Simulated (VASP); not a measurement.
# Pd (Palladium): structure and properties in VASP, part 2 of 4

What structure does Pd (Palladium) take at this level, and what are its properties? The start is a cell from a database of measured crystal structures.

VASP 6.6.1; LDA; plane waves and PAW (Pd).

Still holding for the runs below: The k-mesh is coarse for a metal.

So far. Step 2 (Relaxing cell and atoms (LDA)): It ends with forces that vanish by symmetry and a pressure of -0.01 GPa. The volume lies -4.1 % from that of the database's start, which holds the thermal and zero-point expansion of its experiment. LDA is known to overbind. Step 3 (Second relaxation): It ends with forces that vanish by symmetry and a pressure of 0.01 GPa. The volume moved by only 0.08 %, so the volume is settled.

## 4. Density, ELF and potential (LDA)

A single point on the relaxed cell gives a clean self-consistent state, with density, ELF and potential written out.

Contents of INCAR:

```
SYSTEM = Pd
PREC = Accurate
ENCUT = 400
EDIFF = 1E-06
NELM = 100
ISMEAR = 1
SIGMA = 0.2
LREAL = .FALSE.
ALGO = Normal
GGA = CA
NBANDS = 11
LASPH = .TRUE.
LORBIT = 11
LWAVE = .FALSE.
LCHARG = .TRUE.
ISIF = 2
LELF = .TRUE.
LVHAR = .TRUE.
```

Contents of POSCAR:

```
Pd
1.0
    0.0000000000      1.9187192805      1.9187192805
    1.9187192805      0.0000000000      1.9187192805
    1.9187192805      1.9187192805      0.0000000000
Pd
1
Direct
    0.0000000000      0.0000000000      0.0000000000
```

Contents of KPOINTS:

```
Automatic mesh
0
Gamma
10 10 10
0 0 0
```

PAW data sets: Pd (LDA family, release 64).

The run is started by

```console
$ mpirun -np 2 vasp_std
```

Log:

```text
[banner, memory and clock lines left out]
running    2 mpi-ranks, on    1 nodes
 distrk:  each k-point on    2 cores,    1 groups
 distr:  one band on    1 cores,    2 groups

 POSCAR found type information on POSCAR Pd
 POSCAR found :  1 types and       1 ions
 LDA part: xc-table for (Slater(with rela. corr.)+CA(PZ))
 , standard interpolation
|                                                                             |
|           W    W    AA    RRRRR   N    N  II  N    N   GGGG   !!!           |
|           W    W   A  A   R    R  NN   N  II  NN   N  G    G  !!!           |
|           W    W  A    A  R    R  N N  N  II  N N  N  G       !!!           |
|           W WW W  AAAAAA  RRRRR   N  N N  II  N  N N  G  GGG   !            |
|           WW  WW  A    A  R   R   N   NN  II  N   NN  G    G                |
|           W    W  A    A  R    R  N    N  II  N    N   GGGG   !!!           |
|                                                                             |
|     The number of bands has been changed from the values supplied in        |
|     The orbitals not found in the WAVECAR file will be initialized with     |
|     random numbers, which is usually adequate. For correlated               |
|     calculations, however, you should redo the groundstate calculation.     |
|     I found NBANDS = 11. Now, NBANDS = 12.                                  |
|                                                                             |

 POSCAR, INCAR and KPOINTS ok, starting setup
 FFT: planning ... GRIDC
 FFT: planning ... GRID_SOFT
 FFT: planning ... GRID
 WAVECAR not read
 entering main loop
       N       E                     dE             d eps       ncg     rms          rms(c)
DAV:   1     0.342756662636E+02    0.34276E+02   -0.42161E+03  1144   0.620E+02
DAV:   2    -0.637971912341E+01   -0.40655E+02   -0.39078E+02  1304   0.156E+02
DAV:   3    -0.684408949092E+01   -0.46437E+00   -0.46329E+00  1448   0.178E+01
DAV:   4    -0.684561237237E+01   -0.15229E-02   -0.15228E-02  1432   0.106E+00
DAV:   5    -0.684562512445E+01   -0.12752E-04   -0.12753E-04  1480   0.906E-02    0.918E+00
DAV:   6    -0.652930418648E+01    0.31632E+00   -0.12417E+00  1408   0.834E+00    0.431E+00
DAV:   7    -0.651349496439E+01    0.15809E-01   -0.22390E-02  1412   0.888E-01    0.219E+00
DAV:   8    -0.650798913136E+01    0.55058E-02   -0.15734E-03  1328   0.338E-01    0.112E-01
DAV:   9    -0.650798207731E+01    0.70541E-05   -0.36996E-05  1456   0.513E-02    0.120E-02
DAV:  10    -0.650798665204E+01   -0.45747E-05   -0.18601E-06  1324   0.879E-03    0.600E-03
DAV:  11    -0.650798659758E+01    0.54460E-07   -0.35502E-08   788   0.132E-03
   1 F= -.65079866E+01 E0= -.65075783E+01  d E =-.122477E-02
```

Elapsed: 2.4 s, on 2 MPI ranks of Intel Xeon 6975P-C (Granite Rapids), shared host; peak memory 0.2 GiB.

OUTCAR, selected parts (step 4):

```text
  LATTYP: Found a face centered cubic cell.
 ALAT       =     3.8374385610

The static configuration has the point symmetry O_h .

 Found     47 irreducible k-points:

   k-points           NKPTS =     47   k-points in BZ     NKDIM =     47   number of bands    NBANDS=     12

   ENCUT  =  400.0 eV  29.40 Ry    5.42 a.u.   4.42  4.42  4.42*2*pi/ulx,y,z

   NELECT =      10.0000    total number of electrons

 E-fermi :  10.3732

 k-point     1 :       0.0000    0.0000    0.0000
  band No.  band energies     occupation
    ...
      2       7.2846      2.00000
      3       7.2846      2.00000
      4       7.2846      2.00000
      5       9.0494      2.00000
      6       9.0494      2.00000
      7      27.4883      0.00000
      8      32.4548      0.00000
      9      32.4548      0.00000
     10      32.4548      0.00000
     11      36.0007      0.00000
    ...

 k-point     2 :       0.1000    0.0000    0.0000
  band No.  band energies     occupation
    ...
      2       7.1550      2.00000
      3       7.4117      2.00000
      4       7.4117      2.00000
      5       8.9916      2.00000
      6       8.9916      2.00000
      7      27.8873      0.00000
      8      30.5038      0.00000
      9      32.9126      0.00000
     10      32.9126      0.00000
     11      36.0336      0.00000
    ...

  Total       -0.0014718     -0.0014718     -0.0014718      0.0000000      0.0000000      0.0000000
  in kB       -0.1669135     -0.1669135     -0.1669135      0.0000000      0.0000000      0.0000000
  external PRESSURE =      -0.1669135 kB  Pullay stress =       0.0000000 kB

  energy-cutoff  :      400.00
  volume of cell :       14.13
      direct lattice vectors                 reciprocal lattice vectors
     0.000000000  1.918719280  1.918719280    -0.260590491  0.260590491  0.260590491
     1.918719280  0.000000000  1.918719280     0.260590491 -0.260590491  0.260590491
     1.918719280  1.918719280  0.000000000     0.260590491  0.260590491 -0.260590491

 POSITION                                       TOTAL-FORCE (eV/Angst)
 -----------------------------------------------------------------------------------
      0.00000      0.00000      0.00000         0.000000      0.000000     -0.000000
 -----------------------------------------------------------------------------------
    total drift:                                0.000000     -0.000000     -0.000000

  FREE ENERGIE OF THE ION-ELECTRON SYSTEM (eV)
  ---------------------------------------------------
  free  energy   TOTEN  =        -6.5079865976 eV

  energy  without entropy=       -6.5067618241  energy(sigma->0) =       -6.50757834

[... 5 parts as in an earlier step ...]

[... 5 further parts left out ...]
```

This step gave:

| Item | Value |
| --- | --- |
| SCF cycles | 11 |
| bands | 12 |
| pressure | -0.01669 GPa |

Valence electrons inside each PAW sphere by angular momentum. Sphere charges, by row:

```tsv
atom	s (e)	p (e)	d (e)	tot (e)
Pd1	0.511	0.529	8.496	9.535
```

Electrostatic potential energy in the ac plane of the conventional cell at fractional y = 0.000, with atoms of Pd within 0.2 Å of it. With pseudopotentials it is smooth inside the atoms' cores, unlike the true potential.

Values in eV, 14 rows by 14 columns, each cell a mean:
```
-69 -64 -47 -19  -1   3   4   4   3   2  -6 -31 -55 -67
-58 -51 -33 -10   0   2   3   3   2   1  -2 -20 -41 -55
-35 -27 -14  -2   0   0  -1  -1   0   0   0  -6 -20 -31
 -7  -4  -1   0  -2 -10 -19 -22 -16  -6  -1   0  -2  -6
  2   2   1  -1 -14 -33 -47 -50 -42 -26  -6   0   1   2
  3   3   2  -4 -27 -51 -64 -66 -60 -42 -16   0   2   3
  4   3   2  -7 -35 -58 -69 -70 -66 -50 -22  -1   3   4
  4   3   2  -6 -31 -55 -67 -69 -64 -47 -19  -1   3   4
  3   2   1  -2 -20 -41 -55 -58 -51 -33 -10   0   2   3
 -1   0   0   0  -6 -20 -31 -35 -27 -14  -2   0   0  -1
-22 -16  -6  -1   0  -2  -6  -7  -4  -1   0  -2 -10 -19
-50 -42 -26  -6   0   1   2   2   2   1  -1 -14 -33 -47
-66 -60 -42 -16   0   2   3   3   3   2  -4 -27 -51 -64
-70 -66 -50 -22  -1   3   4   4   3   2  -7 -35 -58 -69
```
Columns run along a (3.8 Å; values clipped at the 3rd and 97th percentile), rows up along c (3.8 Å), edges of the conventional cell, whose origin can differ from the input's. Atoms in or near the plane, at fractional coordinates: Pd at (0.00, 0.00), Pd at (0.50, 0.50).

ELF in the ac plane of the conventional cell at fractional y = 0.000, with atoms of Pd within 0.2 Å of it. It is the smooth field of the valence electrons, not physical close to the nuclei.

Ten even steps from '0' (0.00) to '9' (0.27), each cell a mean:
```
00598665679830
24797766678963
89988788888998
99888999998889
77789754689877
66799400169866
56798200049865
56798300059866
66789632479776
88889988998878
99988899988899
46898777778975
01698666679940
00498655679820
```
Columns run along a (3.8 Å), rows up along c (3.8 Å), edges of the conventional cell, whose origin can differ from the input's. Atoms in or near the plane, at fractional coordinates: Pd at (0.00, 0.00), Pd at (0.50, 0.50).

Valence density in the ac plane of the conventional cell at fractional y = 0.000, with atoms of Pd within 0.2 Å of it. It is the smooth field of the valence electrons, not physical close to the nuclei.

Ten even steps from '0' (0.1 e/Å³) to '9' (5.8 e/Å³), each cell a mean:
```
86310000000247
54200000000124
21000000000012
00000011100000
00000234310000
00001467531000
00002589741000
00002478631000
00001245420000
00000122100000
11000000000001
43100000000023
75310000000146
97410000000258
```
Columns run along a (3.8 Å), rows up along c (3.8 Å), edges of the conventional cell, whose origin can differ from the input's. Atoms in or near the plane, at fractional coordinates: Pd at (0.00, 0.00), Pd at (0.50, 0.50).

In this run the pressure is -0.02 GPa, small enough to go on.

## 5. Band structure (LDA)

The mesh alone shows little of the dispersion and can miss band extrema, so KPOINTS_OPT adds a path through the symmetry points after the self-consistent cycle.

Contents of INCAR:

```
SYSTEM = Pd
PREC = Accurate
ENCUT = 400
EDIFF = 1E-06
NELM = 100
ISMEAR = 1
SIGMA = 0.2
LREAL = .FALSE.
ALGO = Normal
GGA = CA
NBANDS = 16
LASPH = .TRUE.
LORBIT = 11
LWAVE = .FALSE.
LCHARG = .FALSE.
KPAR = 2
```

POSCAR is that of step 4.

KPOINTS is that of step 4.

Contents of KPOINTS_OPT:

```
Line mode
16
Line-mode
Reciprocal
  0.00000000   0.00000000   0.00000000 GAMMA
  0.50000000   0.00000000   0.50000000 X

  0.50000000   0.00000000   0.50000000 X
  0.50000000   0.25000000   0.75000000 W

  0.50000000   0.25000000   0.75000000 W
  0.37500000   0.37500000   0.75000000 K

  0.37500000   0.37500000   0.75000000 K
  0.00000000   0.00000000   0.00000000 GAMMA

  0.00000000   0.00000000   0.00000000 GAMMA
  0.50000000   0.50000000   0.50000000 L

  0.50000000   0.50000000   0.50000000 L
  0.62500000   0.25000000   0.62500000 U

  0.62500000   0.25000000   0.62500000 U
  0.50000000   0.25000000   0.75000000 W

  0.50000000   0.25000000   0.75000000 W
  0.50000000   0.50000000   0.50000000 L

  0.50000000   0.50000000   0.50000000 L
  0.37500000   0.37500000   0.75000000 K

  0.62500000   0.25000000   0.62500000 U
  0.50000000   0.00000000   0.50000000 X
```

The run is started by

```console
$ mpirun -np 2 vasp_std
```

Log:

```text
[... set-up lines as in an earlier step ...]
 entering main loop
       N       E                     dE             d eps       ncg     rms          rms(c)
DAV:   1     0.383019361317E+02    0.38302E+02   -0.39112E+03  1528   0.467E+02
DAV:   2    -0.609101572810E+01   -0.44393E+02   -0.42329E+02  2048   0.136E+02
DAV:   3    -0.684405226019E+01   -0.75304E+00   -0.75054E+00  1808   0.172E+01
DAV:   4    -0.684561841555E+01   -0.15662E-02   -0.15658E-02  1984   0.850E-01
DAV:   5    -0.684562520116E+01   -0.67856E-05   -0.67874E-05  1800   0.486E-02    0.918E+00
DAV:   6    -0.652976076412E+01    0.31586E+00   -0.11222E+00  2152   0.625E+00    0.430E+00
DAV:   7    -0.651351114926E+01    0.16250E-01   -0.16285E-02  2072   0.684E-01    0.219E+00
DAV:   8    -0.650798877679E+01    0.55224E-02   -0.13695E-03  2176   0.244E-01    0.122E-01
DAV:   9    -0.650798202855E+01    0.67482E-05   -0.22838E-05  1648   0.316E-02    0.123E-02
DAV:  10    -0.650798664670E+01   -0.46182E-05   -0.13275E-06  2184   0.638E-03    0.641E-03
DAV:  11    -0.650798659849E+01    0.48210E-07   -0.19440E-08  1296   0.785E-04
   1 F= -.65079866E+01 E0= -.65075783E+01  d E =-.122478E-02
 Start KPOINTS_OPT (optional k-point list driver)
k-point batch [1-47\160]
       N       E                     dE             ncg
DAV:   1     0.586166610133E+04   -0.12811E+05     1528
DAV:   2     0.365607567851E+04   -0.22056E+04     2080
DAV:   3     0.362353441206E+04   -0.32541E+02     1944
DAV:   4     0.362347562019E+04   -0.58792E-01     1856
DAV:   5     0.362347540520E+04   -0.21499E-03     1952
DAV:   6     0.362347540417E+04   -0.10289E-05     1720
DAV:   7     0.362347540416E+04   -0.95069E-08     1656
[...]
k-point batch [142-160\160]
       N       E                     dE             ncg
DAV:   1     0.139957532064E+05   -0.64464E+04      616
DAV:   2     0.130948471690E+05   -0.90091E+03      888
DAV:   3     0.130825944809E+05   -0.12253E+02      736
DAV:   4     0.130825791568E+05   -0.15324E-01      816
DAV:   5     0.130825791093E+05   -0.47438E-04      728
DAV:   6     0.130825791091E+05   -0.19533E-06      712
```

It took 5.6 s on 2 MPI ranks; peak memory 0.22 GiB.

Parts of OUTCAR (step 5):

```text
   k-points           NKPTS =     47   k-points in BZ     NKDIM =     47   number of bands    NBANDS=     16

   NELECT =      10.0000    total number of electrons

 E-fermi :  10.3732

 k-point     4 :       0.3000    0.0000    0.0000
  band No.  band energies     occupation
    ...
      2       7.5262      2.00000
      3       7.5262      2.00000
      4       7.8272      2.00000
      5       9.4830      2.00000
      6       9.4830      2.00000
      7      23.3446      0.00000
      8      28.2231      0.00000
      9      34.1174      0.00000
     10      34.1174      0.00000
     11      35.9912      0.00000
    ...

  Total       -0.0014528     -0.0014528     -0.0014528      0.0000000      0.0000000      0.0000000
  in kB       -0.1647647     -0.1647647     -0.1647647      0.0000000      0.0000000      0.0000000
  external PRESSURE =      -0.1647647 kB  Pullay stress =       0.0000000 kB

 POSITION                                       TOTAL-FORCE (eV/Angst)
 -----------------------------------------------------------------------------------
      0.00000      0.00000      0.00000         0.000000      0.000000      0.000000
 -----------------------------------------------------------------------------------
    total drift:                               -0.000000      0.000000      0.000000

  FREE ENERGIE OF THE ION-ELECTRON SYSTEM (eV)
  ---------------------------------------------------
  free  energy   TOTEN  =        -6.5079865985 eV

  energy  without entropy=       -6.5067618156  energy(sigma->0) =       -6.50757834

[... 14 parts as in an earlier step ...]

[... 2 further parts left out ...]
```

Spin-orbit coupling is off here; it would split degenerate levels.

This step gave:

```
bands    : 16
pressure : -0.01648 GPa
```

Electronic bands along the path, in eV, zero at the Fermi level; # counts the bands kept:

```tsv
point	#2	#3	#4	#5	#6
Γ	-3.09	-3.09	-3.09	-1.32	-1.32
0.53 of the way	-4.55	-1.84	-1.53	-1.53	-0.65
X	-5.53	-0.04	0.31	0.31	3.22
0.53 of the way	-4.99	-1.70	-0.72	0.31	5.81
W	-3.68	-3.68	-1.45	0.32	9.06
0.47 of the way	-4.34	-2.79	-1.25	0.13	7.78
K	-4.50	-2.17	-1.04	-0.18	7.25
0.47 of the way	-3.86	-2.99	-2.08	-1.93	0.66
Γ	-3.09	-3.09	-3.09	-1.32	-1.32
0.47 of the way	-3.25	-2.76	-2.76	-1.24	-1.24
L	-3.13	-3.13	-0.02	-0.02	0.82
0.53 of the way	-3.76	-2.46	-2.30	-0.17	4.53
U	-4.50	-2.17	-1.04	-0.18	7.25
0.53 of the way	-4.34	-2.79	-1.25	0.13	7.78
W	-3.68	-3.68	-1.45	0.32	9.06
0.53 of the way	-3.86	-2.53	-2.26	-0.17	4.59
L	-3.13	-3.13	-0.02	-0.02	0.82
0.47 of the way	-3.66	-2.49	-2.22	-0.14	3.98
K	-4.50	-2.17	-1.04	-0.18	7.25
jump to U	-4.50	-2.17	-1.04	-0.18	7.25
0.47 of the way	-5.23	-0.84	-0.39	0.17	4.82
X	-5.53	-0.04	0.31	0.31	3.22
```

The electronic bands as a text plot (rows in eV, shown from -7.6 to 8.0 only):

```
    7.7 |              *                        *  *         *
    7.0 |           *   **                    **
    6.4 |                                           *       * *
    5.7 |                 *                  *
    5.1 |          *
    4.4 |                                            *     *   *
    3.8 |         *                         *
    3.1 |        *         *                          *   *     *
    2.5 |       *           *              *
    1.8 |                                              * *
    1.2 |                                 *
    0.5 |      * ******      *           *       **     *      **
   -0.1 |      *****   ***              *********  **************
   -0.8 |   ****   **   * *   **      ***      *       * *    **
   -1.4 |*** **      *** ****   ******     *  * *****     * ***
   -2.1 |  ***      *   *  *****       *    ** *     **    * *
   -2.7 | **           * **  ****  ******  **** *    *** ****
   -3.4 |***         **    **  *******   ****    **** *****
   -4.0 |   *        *** ******              **  * ***     **
   -4.7 |    **     *******  *               ******* *     ****
   -5.3 |    ********   *              *   **  *      ** **  ****
   -6.0 |   *   ***           **      * ***             *       *
   -6.6 |  *                         *
   -7.3 |**                     *****
         Γ       X    W  K        Γ      L     U  W     L   K|U X
```

There is no gap at this level.

[end of part 2 of 4]

[Lines on the potential files, build, host, timing and source positions are cut from VASP's logs without a mark.]

[Logs are printed without paths, hosts, clocks, repeated set-up lines and the standing remarks that a program may print on its own settings, such as how far it seeks lower states.]

[Hosts, paths, dates, database ids (printed as entryN), source tags and the programs' standing remarks are cut or masked in the printed files.]

[A measured line is paired with the nearest computed mode of its activity, which favours agreement.]

[In band tables of VASP the shares of atoms and orbitals are scaled to a sum of 1 inside the atoms' spheres.]
